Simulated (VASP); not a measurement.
Given:

```yaml
crystal:
  lattice:
    - [4.16811, 0.00000, 0.00000]
    - [-2.08406, 3.60969, 0.00000]
    - [0.00000, 0.00000, 6.83999]
  atoms:
    - { symbol: In, position: [0.66667, 0.33333, 0.50020] }
    - { symbol: In, position: [0.33333, 0.66667, 0.00020] }
    - { symbol: P, position: [0.66667, 0.33333, 0.87480] }
    - { symbol: P, position: [0.33333, 0.66667, 0.37480] }
```

The numbers are results of G0W0 on PBE orbitals, VASP's PBE PAW potentials (set 64) (plane waves; VASP), not measurements. Numerical set-up: PREC = Normal, 500 eV cut-off, 4×4×2 Γ-centred mesh, Gaussian smearing of 0.010 eV, potentials In_d_GW P_GW.

The mesh is coarse and the basis finite, so the quasiparticle values are not converged.

NBANDS = 176, ENCUTGW = 170 eV, NOMEGA = 64. The PBE levels (eV) that the step starts from are:

| state | KS energy | filling |
|---|---|---|
| k1 (0.00, 0.00, 0.00), band 15 | 2.76 | 2 |
| k1 (0.00, 0.00, 0.00), band 16 | 3.66 | 2 |
| k1 (0.00, 0.00, 0.00), band 17 | 3.77 | 2 |
| k1 (0.00, 0.00, 0.00), band 18 | 3.77 | 2 |
| k1 (0.00, 0.00, 0.00), band 19 | 4.41 | 0 |
| k1 (0.00, 0.00, 0.00), band 20 | 4.95 | 0 |
| k1 (0.00, 0.00, 0.00), band 21 | 7.71 | 0 |
| k1 (0.00, 0.00, 0.00), band 22 | 7.71 | 0 |
| k3 (0.50, 0.00, 0.00), band 15 | 0.35 | 2 |
| k3 (0.50, 0.00, 0.00), band 16 | 1.49 | 2 |
| k3 (0.50, 0.00, 0.00), band 17 | 1.86 | 2 |
| k3 (0.50, 0.00, 0.00), band 18 | 2.79 | 2 |
| k3 (0.50, 0.00, 0.00), band 19 | 5.62 | 0 |
| k3 (0.50, 0.00, 0.00), band 20 | 6.27 | 0 |
| k3 (0.50, 0.00, 0.00), band 21 | 7.43 | 0 |
| k3 (0.50, 0.00, 0.00), band 22 | 8.53 | 0 |

**Question.** Give the quasiparticle energies and renormalisation factors Z.

**Answer.** 
```tsv
state	QP energy (eV)	Z
k1 (0.00, 0.00, 0.00), band 15	2.41	0.72
k1 (0.00, 0.00, 0.00), band 16	3.39	0.73
k1 (0.00, 0.00, 0.00), band 17	3.49	0.73
k1 (0.00, 0.00, 0.00), band 18	3.49	0.73
k1 (0.00, 0.00, 0.00), band 19	4.57	0.74
k1 (0.00, 0.00, 0.00), band 20	5.09	0.75
k1 (0.00, 0.00, 0.00), band 21	7.89	0.74
k1 (0.00, 0.00, 0.00), band 22	7.89	0.74
k3 (0.50, 0.00, 0.00), band 15	-0.08	0.69
k3 (0.50, 0.00, 0.00), band 16	1.08	0.71
k3 (0.50, 0.00, 0.00), band 17	1.46	0.72
k3 (0.50, 0.00, 0.00), band 18	2.44	0.72
k3 (0.50, 0.00, 0.00), band 19	5.65	0.75
k3 (0.50, 0.00, 0.00), band 20	6.45	0.74
k3 (0.50, 0.00, 0.00), band 21	7.47	0.73
k3 (0.50, 0.00, 0.00), band 22	8.68	0.73
```
On the mesh the gap opens from 0.64 to 1.08 eV.

The structure comes from a computed database's InP entry (P6_3mc); how it stands against other phases isn't given here. The cell was not relaxed at this level. The k-mesh is coarse (spacing up to 0.46 per Å, 2π included), so the numbers may not be converged in it.
